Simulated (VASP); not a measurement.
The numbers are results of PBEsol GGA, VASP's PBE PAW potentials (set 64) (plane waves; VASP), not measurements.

A VASP calculation is set up with these files.

KPOINTS:
```
Automatic mesh
0
Gamma
13 13 13
```

**INCAR**
```
SYSTEM = PbSe
PREC = Accurate; ENCUT = 400; LREAL = F
LASPH = T
EDIFF = 1E-8; NELM = 100; ALGO = Normal
LMAXMIX = 4
ISMEAR = 0; SIGMA = 0.01
GGA = PS
IBRION = 8; NSW = 1
LWAVE = F; LCHARG = F
LEPSILON = T
```

File POSCAR:
```
PbSe
1.0
  0.0000000000   3.0499186252   3.0499186252
  3.0499186252   0.0000000000   3.0499186252
  3.0499186252   3.0499186252   0.0000000000
Pb Se
1 1
direct
  0.0000000000   0.0000000000   0.0000000000
  0.5000000000   0.5000000000   0.5000000000
```

POTCAR, in this order: Pb_d Se (PBE.64 set). Program: vasp_std.

Output of the run:

### OUTCAR
```
 ion  position               nearest neighbor table
   1  0.000  0.000  0.000-   2 3.05   2 3.05   2 3.05   2 3.05   2 3.05   2 3.05
   2  0.500  0.500  0.500-   1 3.05   1 3.05   1 3.05   1 3.05   1 3.05   1 3.05
  LATTYP: Found a face centered cubic cell.
 ALAT       =     6.0998372504
 Subroutine PRICEL returns:
 Original cell was already a primitive cell.
 Subroutine GETGRP returns: Found 48 space group operations
The static configuration has the point symmetry O_h .
The dynamic configuration has the point symmetry O_h .
 Subroutine INISYM returns: Found 48 space group operations
 Subroutine IBZKPT returns following result:
 Found     84 irreducible k-points:

 Following reciprocal coordinates:
            Coordinates               Weight
  0.000000  0.000000  0.000000      1.000000
  0.076923  0.000000  0.000000      8.000000
  0.153846  0.000000  0.000000      8.000000
  0.230769  0.000000  0.000000      8.000000
  0.307692  0.000000  0.000000      8.000000
  0.384615  0.000000  0.000000      8.000000
  0.461538  0.000000  0.000000      8.000000
  0.076923  0.076923  0.000000      6.000000
  0.153846  0.076923  0.000000     24.000000
  0.230769  0.076923  0.000000     24.000000
  0.307692  0.076923  0.000000     24.000000
  0.384615  0.076923  0.000000     24.000000
  0.461538  0.076923  0.000000     24.000000
 -0.461538  0.076923  0.000000     24.000000
 -0.384615  0.076923  0.000000     24.000000
 -0.307692  0.076923  0.000000     24.000000
 -0.230769  0.076923  0.000000     24.000000
 -0.153846  0.076923  0.000000     24.000000
 -0.076923  0.076923  0.000000     12.000000
  0.153846  0.153846  0.000000      6.000000
  0.230769  0.153846  0.000000     24.000000
  0.307692  0.153846  0.000000     24.000000
  0.384615  0.153846  0.000000     24.000000
  0.461538  0.153846  0.000000     24.000000
...
```

### OUTCAR
```


 HEAD OF MICROSCOPIC STATIC DIELECTRIC TENSOR (INDEPENDENT PARTICLE, excluding Hartree and local field effects)
 ------------------------------------------------------
          23.846765     0.000000    -0.000000
          -0.000000    23.846765    -0.000000
          -0.000000    -0.000000    23.846765
 ------------------------------------------------------

 MACROSCOPIC STATIC DIELECTRIC TENSOR (including local field effects in DFT)
 ------------------------------------------------------
          22.989518     0.000000     0.000000
          -0.000000    22.989518     0.000000
           0.000000     0.000000    22.989518
 ------------------------------------------------------

 PIEZOELECTRIC TENSOR (including local field effects)  for field in x, y, z        (e  Angst)
          XX          YY          ZZ          XY          YZ          ZX
  --------------------------------------------------------------------------------
  x     0.00000     0.00000     0.00000     0.00000     0.00000     0.00000
  y     0.00000     0.00000     0.00000     0.00000     0.00000     0.00000
  z     0.00000     0.00000     0.00000     0.00000     0.00000     0.00000

 PIEZOELECTRIC TENSOR (including local field effects)  for field in x, y, z        (C/m^2)
          XX          YY          ZZ          XY          YZ          ZX
  --------------------------------------------------------------------------------
  x     0.00000     0.00000     0.00000     0.00000     0.00000     0.00000
  y     0.00000     0.00000     0.00000     0.00000     0.00000     0.00000
  z     0.00000     0.00000     0.00000     0.00000     0.00000     0.00000

 BORN EFFECTIVE CHARGES (including local field effects) (in |e|, cummulative output)
 ---------------------------------------------------------------------------------
 ion    1
    1     4.90322     0.00000     0.00000
    2     0.00000     4.90322     0.00000
    3     0.00000     0.00000     4.90322
 ion    2
    1    -4.90322     0.00000     0.00000
    2     0.00000    -4.90322     0.00000
    3     0.00000     0.00000    -4.90322
```
(Selected blocks of OUTCAR.)

The dielectric response may not be converged in the k-mesh: an odd Γ-centred mesh misses the L point, where PbSe has its smallest gap. Spin–orbit coupling, which matters for the bands of lead compounds near the gap, was left out.

The structure comes from a measured PbSe entry (Fm-3m) of the Crystallography Open Database, whose conditions weren't checked. It was relaxed first.
